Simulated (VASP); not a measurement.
Crystal: CaZrN2.

```
Ca Zr N
1.0
     3.59027    0.00000    0.00000
    -1.79513    3.10926    0.00000
     0.00000    0.00000    5.53595
Ca Zr N
1 1 2
Cartesian
  0.0000 0.0000 0.0000
  0.0000 0.0000 2.7680
  0.0000 2.0728 4.9699
  1.7951 1.0364 0.5660
```

The cell was built by a generator and needn't be a form met in nature.

| Item | Value |
| --- | --- |
| Program | VASP 6.6.1 |
| Task | relaxation of cell and atoms |
| Functional | PBE |
| Potentials or basis | VASP PAW PBE potentials, release 64 (Ca_sv, Zr_sv, N) |
| Cutoff | 520 eV |
| k mesh | 5 × 5 × 3 |
| Occupations | gaussian, width 0.15 eV |
| Spin | no spin polarisation |

At the start: pressure 11.5 GPa; volume 15.45 Å³/atom.

How do energy, volume and symmetry change on relaxing?

Over 14 steps the energy falls by 2798.8 meV/atom and the volume is 13.83 Å³/atom (-10.5 %); space group P-3m1 (No. 164, to 0.05 Å).

Step by step:
```tsv
step	energy change (eV)	largest force (eV/Å)	pressure (GPa)	volume (Å³)
1	0.0000	5.6777	11.50	61.80
2	-3.0252	5.1417	-12.07	72.26
3	-3.8769	4.2722	-19.49	78.80
4	-5.9321	3.9875	-22.10	75.25
5	-10.4781	0.2378	-17.98	65.02
6	-10.4472	2.5635	-5.64	61.51
7	-10.6323	0.8181	-13.82	63.56
8	-11.1155	0.7888	-3.63	57.52
9	-11.1612	0.7558	1.11	55.48
10	-11.1615	0.7521	2.01	55.18
11	-11.1899	0.2628	0.79	55.21
12	-11.1939	0.0154	0.33	55.22
13	-11.1940	0.0106	0.25	55.22
14	-11.1952	0.0227	0.06	55.33
```

Final structure:
```
CELL_PARAMETERS angstrom
3.28587 0.00000 0.00000
-1.64293 2.84564 0.00000
0.00000 0.00000 5.91687
ATOMIC_POSITIONS crystal
Ca 0.00000 0.00000 0.00000
Zr 0.00000 0.00000 0.50000
N 0.33333 0.66667 0.71098
N 0.66667 0.33333 0.28902
```

The PBE cell relaxation behind this (4 atoms in its input) took 73 s of wall time on 2 MPI ranks of Intel Xeon Platinum 8488C (Sapphire Rapids). Command: `mpirun -np 2 vasp_std > vasp.out`. The host was shared with other jobs.
